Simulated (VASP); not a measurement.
# LuBi (zincblende type) (F-43m) in VASP: further runs

LuBi (zincblende type) is run at these levels: LDA; tasks: single point.

Everything below comes from runs of VASP 6.6.1. Logs are shortened: lines on timing, memory, paths and dates and some standing lists are left out, and cuts for length are marked.

## Step 1: The cell of the first run

Symmetry: F-43m, No. 216, cubic system. Conventional cell: a = 5.460 Å, b = 5.460 Å, c = 5.460 Å, α = 90.00°, β = 90.00°, γ = 90.00°. Lu (site symmetry -43m) has 4 Bi at 2.36 Å within 3.1 Å. Bi (site symmetry -43m) has 4 Lu at 2.36 Å within 3.1 Å.

## Step 2: Single point, LDA (20.35 Å³/atom)

POSCAR

```
LuBi
1.0
    0.0000000000      2.7299892328      2.7299892328
    2.7299892328      0.0000000000      2.7299892328
    2.7299892328      2.7299892328      0.0000000000
Lu Bi
1 1
Direct
    0.0000000000      0.0000000000      0.0000000000
    0.2500000000      0.2500000000      0.2500000000
```

INCAR.step1

```
SYSTEM = LuBi
ALGO = Normal
EDIFF = 1E-6
ENCUT = 520
GGA = CA
ISIF = 2
ISMEAR = -1
LASPH = .TRUE.
LCHARG = .TRUE.
LREAL = .FALSE.
LWAVE = .FALSE.
NBANDS = 27
NELM = 80
PREC = Accurate
SIGMA = 0.08
```

KPOINTS.step1

```
k-points
0
G
  12 12 12
  0 0 0
```

INCAR.step2

```
SYSTEM = LuBi
ALGO = Normal
EDIFF = 1E-6
ENCUT = 520
GGA = CA
ICHARG = 11
ISIF = 2
ISMEAR = -5
LASPH = .TRUE.
LCHARG = .FALSE.
LORBIT = 11
LREAL = .FALSE.
LWAVE = .FALSE.
NBANDS = 27
NEDOS = 1001
NELM = 80
PREC = Accurate
SIGMA = 0.08
```

KPOINTS.step2

```
k-points
0
G
  18 18 18
  0 0 0
```

Potentials or basis: VASP PAW PBE potentials, release 64 (Lu, Bi_d).

On the command line:

```
$ cat potpaw_PBE.64/Lu/POTCAR potpaw_PBE.64/Bi_d/POTCAR > POTCAR
$ cp INCAR.step1 INCAR
$ cp KPOINTS.step1 KPOINTS
$ mpirun -np 1 vasp_std > vasp.out
$ cp INCAR.step2 INCAR
$ cp KPOINTS.step2 KPOINTS
$ mpirun -np 1 vasp_std > vasp.out
```

OUTCAR:

```text
SYSTEM = LuBi
   EDIFF = 1E-6
   ENCUT = 520
   GGA = CA
   ICHARG = 11
   ISIF = 2
   ISMEAR = -5
   LASPH = .TRUE.
   LORBIT = 11
   LREAL = .FALSE.
   NELM = 80
   PREC = Accurate

 ion  position               nearest neighbor table
   1  0.000  0.000  0.000-   2 2.36   2 2.36   2 2.36   2 2.36
   2  0.250  0.250  0.250-   1 2.36   1 2.36   1 2.36   1 2.36

  LATTYP: Found a face centered cubic cell.
 ALAT       =     5.4599784656

  Lattice vectors:

 A1 = (   0.0000000000,   2.7299892328,   2.7299892328)
 A2 = (   2.7299892328,   0.0000000000,   2.7299892328)
 A3 = (   2.7299892328,   2.7299892328,   0.0000000000)

Analysis of symmetry for initial positions (statically):
=====================================================================
 Subroutine PRICEL returns:
 Original cell was already a primitive cell.

 Routine SETGRP: Setting up the symmetry group for a
 face centered cubic supercell.

 Subroutine GETGRP returns: Found 24 space group operations
 (whereof 24 operations were pure point group operations)
 out of a pool of 48 trial point group operations.

The static configuration has the point symmetry T_d .

Analysis of symmetry for dynamics (positions and initial velocities):
=====================================================================
 Subroutine PRICEL returns:
 Original cell was already a primitive cell.

 Routine SETGRP: Setting up the symmetry group for a
 face centered cubic supercell.

 Subroutine GETGRP returns: Found 24 space group operations
 (whereof 24 operations were pure point group operations)
 out of a pool of 48 trial point group operations.

The dynamic configuration has the point symmetry T_d .

 Subroutine INISYM returns: Found 24 space group operations
 (whereof 24 operations are pure point group operations),
 and found     1 'primitive' translations

----------------------------------------------------------------------------------------

                                     Primitive cell

  volume of cell :      40.6924

  direct lattice vectors                    reciprocal lattice vectors
     0.000000000  2.729989233  2.729989233    -0.183150906  0.183150906  0.183150906
     2.729989233  0.000000000  2.729989233     0.183150906 -0.183150906  0.183150906
     2.729989233  2.729989233  0.000000000     0.183150906  0.183150906 -0.183150906

  length of vectors
     3.860787798  3.860787798  3.860787798     0.317226674  0.317226674  0.317226674

  position of ions in fractional coordinates (direct lattice)
     0.000000000  0.000000000  0.000000000
     0.250000000  0.250000000  0.250000000

  ion indices of the primitive-cell ions
   primitive index   ion index
                 1           1
                 2           2

----------------------------------------------------------------------------------------

 KPOINTS: k-points

Automatic generation of k-mesh.
 Grid dimensions read from file:
 generate k-points for:   18   18   18

 Generating k-lattice:

  Cartesian coordinates                     Fractional coordinates (reciprocal lattice)
    -0.010175050  0.010175050  0.010175050     0.055555556  0.000000000  0.000000000
     0.010175050 -0.010175050  0.010175050     0.000000000  0.055555556  0.000000000
     0.010175050  0.010175050 -0.010175050     0.000000000  0.000000000  0.055555556

  Length of vectors
     0.017623704  0.017623704  0.017623704

  Shift w.r.t. Gamma in fractional coordinates (k-lattice)
     0.000000000  0.000000000  0.000000000

 TETIRR: Found    806 inequivalent tetrahedra from    34992

 Subroutine IBZKPT returns following result:
 ===========================================

 Found    195 irreducible k-points:

 Following reciprocal coordinates:
            Coordinates               Weight
  0.000000  0.000000  0.000000      1.000000
  0.055556  0.000000  0.000000      8.000000
  0.111111  0.000000  0.000000      8.000000
  0.166667  0.000000  0.000000      8.000000
  0.222222  0.000000  0.000000      8.000000
  0.277778  0.000000  0.000000      8.000000
[... 16 lines left out ...]
 -0.277778  0.055556  0.000000     24.000000
 -0.222222  0.055556  0.000000     24.000000
 [... further k-points ...]
   k-points           NKPTS =    195   k-points in BZ     NKDIM =    195   number of bands    NBANDS=     27
   number of dos      NEDOS =   1001   number of ions     NIONS =      2
   total plane-waves  NPLWV =  27000
   dimension x,y,z NGX =    30 NGY =   30 NGZ =   30
   dimension x,y,z NGXF=    60 NGYF=   60 NGZF=   60
   ions per type =               1   1
   NGX,Y,Z   is equivalent  to a cutoff of  12.92, 12.92, 12.92 a.u.
   NGXF,Y,Z  is equivalent  to a cutoff of  25.84, 25.84, 25.84 a.u.
 SYSTEM =  LuBi
   PREC   = accura    normal or accurate (medium, high low for compatibility)
   ISTART =      0    job   : 0-new  1-cont  2-samecut
   ICHARG =     11    charge: 1-file 2-atom 10-const
   ISPIN  =      1    spin polarized calculation?
   LNONCOLLINEAR =      F non collinear calculations
   LSORBIT =      F    spin-orbit coupling
   LASPH  =      T    aspherical Exc in radial PAW
   ENCUT  =  520.0 eV  38.22 Ry    6.18 a.u.   7.18  7.18  7.18*2*pi/ulx,y,z
   NELM   =     80;   NELMIN=  2; NELMDL=  0     # of ELM steps
   EDIFF  = 0.1E-05   stopping-criterion for ELM
   LREAL  =      F    real-space projection
   EDIFFG = 0.1E-04   stopping-criterion for IOM
   NSW    =      0    number of steps for IOM
   IBRION =     -1    ionic relax: 0-MD 1-quasi-New 2-CG
   NFREE  =      0    steps in history (QN), initial steepest desc. (CG)
   ISIF   =      2    stress and relaxation
   ISYM   =      2    0-nonsym 1-usesym 2-fastsym
   POTIM  = 0.5000    time-step for ionic-motion
   TEBEG  =    0.0;   TEEND  =   0.0 temperature during run
   PSTRESS=    0.0 pullay stress
   NELECT =      40.0000    total number of electrons
   NUPDOWN=      -1.0000    fix difference up-down
   EMIN   =  10.00;   EMAX   =-10.00  energy-range for DOS
   EFERMI =   0.00;   METHOD = LEGACY
   ISMEAR =    -5;   SIGMA  =   0.08  broadening in eV -4-tet -1-fermi 0-gaus
   EFERMI_NEDOS =   21; number of points for ismear=-14 and -15
   IALGO  =     38    algorithm
   IMIX   =      4    mixing-type and parameters
     AMIX     =   0.40;   BMIX     =  1.00
     AMIX_MAG =   1.60;   BMIX_MAG =  1.00
  volume/ion in A,a.u.               =      20.35       137.30
  Fermi-wavevector in a.u.,A,eV,Ry     =   1.627761  3.076022 36.050064  2.649605
  Thomas-Fermi vector in A             =   2.720503
   LORBIT       =     11    0 simple, 1 ext, 2 COOP (PROOUT), +10 PAW based schemes
   GGA     = CA    functional components
   LHFCALC =     F    Hartree Fock is set to
   AEXX    =    0.0000 exact exchange contribution
   IVDW    =     0    specifies the selected vdW correction
   LEPSILON=     F    determine dielectric tensor
   LRPA    =     F    only Hartree local field effects (RPA)
 non-spin polarized calculation
 Fermi weights with tetrahedron method with Bloechl corrections
  energy-cutoff  :      520.00
  volume of cell :       40.69
 maximum number of plane-waves:      1113
 NGX is ok and might be reduce to    30

 number of electron      40.0000003 magnetization

 Free energy of the ion-electron system (eV)
  ---------------------------------------------------
  ext. energy  EPLUGINS =         0.00000000
  ---------------------------------------------------
  free energy    TOTEN  =        -3.43153851 eV

  energy without entropy =       -3.43153851  energy(sigma->0) =       -3.43153851

 E-fermi :   7.8653     XC(G=0): -12.4827

 val. band max:        7.8799993824   @ k =   0.5000   0.4444   0.0000
 cond. band min:       7.8243253184   @ k =   0.4444   0.4444   0.0000
 fundamental gap:     -0.0556740641
 Fermi energy:         7.8652789256

 k-point     1 :       0.0000    0.0000    0.0000
  band No.  band energies     occupation
      1     -47.7525      2.00000
      2     -19.5819      2.00000
      3     -19.5819      2.00000
      4     -19.5819      2.00000
      5     -15.1256      2.00000
      6     -15.1256      2.00000
[... 19 lines left out ...]
     26      16.2436      0.00000
     27      18.4347      0.00000

 k-point     2 :       0.0556    0.0000    0.0000
  band No.  band energies     occupation
      1     -47.7521      2.00000
      2     -19.5788      2.00000
      3     -19.5788      2.00000
      4     -19.5772      2.00000
      5     -15.1262      2.00000
      6     -15.1262      2.00000
[... 19 lines left out ...]
     26      16.3951      0.00000
     27      18.7759      0.00000

 k-point     3 :       0.1111    0.0000    0.0000
  band No.  band energies     occupation
      1     -47.7512      2.00000
      2     -19.5701      2.00000
      3     -19.5701      2.00000
      4     -19.5635      2.00000
      5     -15.1277      2.00000
      6     -15.1277      2.00000
[... 19 lines left out ...]
     26      16.8199      0.00000
     27      18.8284      0.00000

 k-point     4 :       0.1667    0.0000    0.0000
  band No.  band energies     occupation
      1     -47.7497      2.00000
      2     -19.5566      2.00000
      3     -19.5566      2.00000
      4     -19.5414      2.00000
      5     -15.1293      2.00000
      6     -15.1293      2.00000
[... 19 lines left out ...]
     26      17.4456      0.00000
     27      17.4771      0.00000
[... 516 lines left out ...]
      4     -19.4327      2.00000
      5     -15.1333      2.00000
      6     -15.1195      2.00000
[... 19 lines left out ...]
     26      16.3080      0.00000
     27      18.9095      0.00000

 k-point    23 :      -0.2778    0.0556    0.0000
  band No.  band energies     occupation
      1     -47.7450      2.00000
      2     -19.5194      2.00000
      3     -19.5087      2.00000
      4     -19.4653      2.00000
      5     -15.1372      2.00000
      6     -15.1210      2.00000
[... 19 lines left out ...]
     26      17.3057      0.00000
     27      17.6057      0.00000

 k-point    24 :      -0.2222    0.0556    0.0000
  band No.  band energies     occupation
      1     -47.7469      2.00000
      2     -19.5372      2.00000
      3     -19.5259      2.00000
      4     -19.4990      2.00000
      5     -15.1382      2.00000
      6     -15.1227      2.00000
[... 19 lines left out ...]
     26      17.3909      0.00000
     27      18.3338      0.00000

 [... further k-points ...]

------------------------ aborting loop because EDIFF is reached ----------------------------------------

  FORCE on cell =-STRESS in cart. coord.  units (eV):
  Direction    XX          YY          ZZ          XY          YZ          ZX
  --------------------------------------------------------------------------------------
  -------------------------------------------------------------------------------------
  Total       25.1623478     25.1623478     25.1623478      0.0000000      0.0000000     -0.0000000
  in kB      990.7154726    990.7154726    990.7154726      0.0000000      0.0000000     -0.0000000
  external PRESSURE =     990.7154726 kB  Pullay stress =       0.0000000 kB

 VOLUME and BASIS-vectors are now :
 -----------------------------------------------------------------------------
  energy-cutoff  :      520.00
  volume of cell :       40.69
      direct lattice vectors                 reciprocal lattice vectors
     0.000000000  2.729989233  2.729989233    -0.183150906  0.183150906  0.183150906
     2.729989233  0.000000000  2.729989233     0.183150906 -0.183150906  0.183150906
     2.729989233  2.729989233  0.000000000     0.183150906  0.183150906 -0.183150906

 POSITION                                       TOTAL-FORCE (eV/Angst)
 -----------------------------------------------------------------------------------
      0.00000      0.00000      0.00000         0.000000     -0.000000      0.000000
      1.36499      1.36499      1.36499        -0.000000      0.000000     -0.000000
 -----------------------------------------------------------------------------------
    total drift:                               -0.000004     -0.000004     -0.000003

  FREE ENERGIE OF THE ION-ELECTRON SYSTEM (eV)
  ---------------------------------------------------
  free  energy   TOTEN  =        -3.4315385050 eV

  energy  without entropy=       -3.4315385050  energy(sigma->0) =       -3.43153851

 total charge

# of ion       s       p       d       f       tot
--------------------------------------------------
    1        2.380   6.232   1.925  14.120  24.658
    2        1.517   2.309   9.972   0.000  13.798
--------------------------------------------------
tot          3.897   8.541  11.898  14.120  38.455
```

Run time: 2 min. Hardware: 1 thread of Oxide Virtual Turin-like, shared host; peak memory 0.29 GiB.

Results:

```
Valence electrons inside the program's atomic spheres : Lu 24.66; Bi 13.80
```

Caveat: the PAW data sets were made with another functional, which shifts forces and pressure a little; spin-orbit coupling is left out, which moves the levels of the heavy elements.

## Step 3: Single point, LDA

This run uses another cell than the first one, of 39.13 Å³/atom.

POSCAR

```
LuBi
1.0
    0.0000000000      3.3948960918      3.3948960918
    3.3948960918      0.0000000000      3.3948960918
    3.3948960918      3.3948960918      0.0000000000
Lu Bi
1 1
Direct
    0.0000000000      0.0000000000      0.0000000000
    0.2500000000      0.2500000000      0.2500000000
```

INCAR.step1

```
SYSTEM = LuBi
PREC = Accurate ; ENCUT = 520
EDIFF = 1E-6 ; ISMEAR = -1
SIGMA = 0.08 ; LREAL = .FALSE.
LASPH = .TRUE. ; NELM = 100
ALGO = Normal ; ISIF = 2
LWAVE = .FALSE. ; LCHARG = .TRUE.
GGA = CA ; NBANDS = 27
```

KPOINTS.step1

```
Automatic mesh
0
G
  12 12 12
  0 0 0
```

INCAR.step2

```
SYSTEM = LuBi
PREC = Accurate ; ENCUT = 520
EDIFF = 1E-6 ; ISMEAR = -5
SIGMA = 0.08 ; LREAL = .FALSE.
LASPH = .TRUE. ; NELM = 100
ALGO = Normal ; ISIF = 2
LWAVE = .FALSE. ; LCHARG = .FALSE.
GGA = CA ; LORBIT = 11
NEDOS = 2001 ; ICHARG = 11
```

KPOINTS.step2

```
Automatic mesh
0
G
  18 18 18
  0 0 0
```

Potentials or basis: VASP PAW PBE potentials, release 64 (Lu, Bi_d).

On the command line:

```
$ cat potpaw_PBE.64/Lu/POTCAR potpaw_PBE.64/Bi_d/POTCAR > POTCAR
$ cp INCAR.step1 INCAR
$ cp KPOINTS.step1 KPOINTS
$ mpirun -np 1 vasp_std > vasp.out
$ cp INCAR.step2 INCAR
$ cp KPOINTS.step2 KPOINTS
$ mpirun -np 1 vasp_std > vasp.out
```

OUTCAR:

```text
SYSTEM = LuBi
   PREC = Accurate
   ENCUT = 520
   EDIFF = 1E-6
   ISMEAR = -5
   LREAL = .FALSE.
   LASPH = .TRUE.
   NELM = 100
   ISIF = 2
   GGA = CA
   LORBIT = 11
   ICHARG = 11

 ion  position               nearest neighbor table
   1  0.000  0.000  0.000-   2 2.94   2 2.94   2 2.94   2 2.94
   2  0.250  0.250  0.250-   1 2.94   1 2.94   1 2.94   1 2.94

  LATTYP: Found a face centered cubic cell.
 ALAT       =     6.7897921836

  Lattice vectors:

 A1 = (   0.0000000000,   3.3948960918,   3.3948960918)
 A2 = (   3.3948960918,   0.0000000000,   3.3948960918)
 A3 = (   3.3948960918,   3.3948960918,   0.0000000000)

Analysis of symmetry for initial positions (statically):
=====================================================================
 Subroutine PRICEL returns:
 Original cell was already a primitive cell.

 Routine SETGRP: Setting up the symmetry group for a
 face centered cubic supercell.

[... 169 lines left out ...]
 val. band max:        1.7027901383   @ k =   0.5000   0.5000   0.0000
 cond. band min:       3.0585020685   @ k =   0.5000   0.5000   0.0000
 fundamental gap:      1.3557119301
 Fermi energy:         1.7029775201

 k-point     1 :       0.0000    0.0000    0.0000
  band No.  band energies     occupation
      1     -54.0088      2.00000
      2     -24.8774      2.00000
      3     -24.8774      2.00000
      4     -24.8774      2.00000
      5     -18.9430      2.00000
      6     -18.9430      2.00000
[... 637 lines left out ...]
     23       5.4001      0.00000
     24       5.9634      0.00000

 [... further k-points ...]

------------------------ aborting loop because EDIFF is reached ----------------------------------------

  FORCE on cell =-STRESS in cart. coord.  units (eV):
  Direction    XX          YY          ZZ          XY          YZ          ZX
  --------------------------------------------------------------------------------------
  -------------------------------------------------------------------------------------
  Total        0.0957168      0.0957168      0.0957168      0.0000000      0.0000000      0.0000000
  in kB        1.9596991      1.9596991      1.9596991      0.0000000      0.0000000      0.0000000
  external PRESSURE =       1.9596991 kB  Pullay stress =       0.0000000 kB

 VOLUME and BASIS-vectors are now :
 -----------------------------------------------------------------------------
  energy-cutoff  :      520.00
  volume of cell :       78.25
      direct lattice vectors                 reciprocal lattice vectors
     0.000000000  3.394896092  3.394896092    -0.147279913  0.147279913  0.147279913
     3.394896092  0.000000000  3.394896092     0.147279913 -0.147279913  0.147279913
     3.394896092  3.394896092  0.000000000     0.147279913  0.147279913 -0.147279913

 POSITION                                       TOTAL-FORCE (eV/Angst)
 -----------------------------------------------------------------------------------
      0.00000      0.00000      0.00000        -0.000000     -0.000000     -0.000000
      1.69745      1.69745      1.69745         0.000000      0.000000      0.000000
 -----------------------------------------------------------------------------------
    total drift:                                0.000000      0.000000      0.000001

  FREE ENERGIE OF THE ION-ELECTRON SYSTEM (eV)
  ---------------------------------------------------
  free  energy   TOTEN  =       -10.1925324863 eV

  energy  without entropy=      -10.1925324863  energy(sigma->0) =      -10.19253249

 total charge

# of ion       s       p       d       f       tot
--------------------------------------------------
    1        2.304   6.052   0.779  13.983  23.119
    2        1.424   1.839   9.877   0.000  13.139
--------------------------------------------------
tot          3.728   7.891  10.656  13.983  36.258
```

OUTCAR.step1:

```text
SYSTEM = LuBi
   PREC = Accurate
   ENCUT = 520
   EDIFF = 1E-6
   ISMEAR = -1
   LREAL = .FALSE.
[... 941 lines left out ...]
      0.00000      0.00000      0.00000        -0.000000     -0.000000      0.000000
      1.69745      1.69745      1.69745         0.000000      0.000000     -0.000000
 -----------------------------------------------------------------------------------
    total drift:                                0.000001      0.000001      0.000001

  FREE ENERGIE OF THE ION-ELECTRON SYSTEM (eV)
  ---------------------------------------------------
  free  energy   TOTEN  =       -10.1925221511 eV

  energy  without entropy=      -10.1924785174  energy(sigma->0) =      -10.19250033
```

Wall time 4.1 min (1 thread of Oxide Virtual Turin-like, shared host); peak memory 0.45 GiB.

What came out:

* Valence electrons inside the program's atomic spheres: Lu 23.12; Bi 13.14

Caveat: the PAW data sets were made with another functional, which shifts forces and pressure a little; spin-orbit coupling is left out, which moves the levels of the heavy elements.
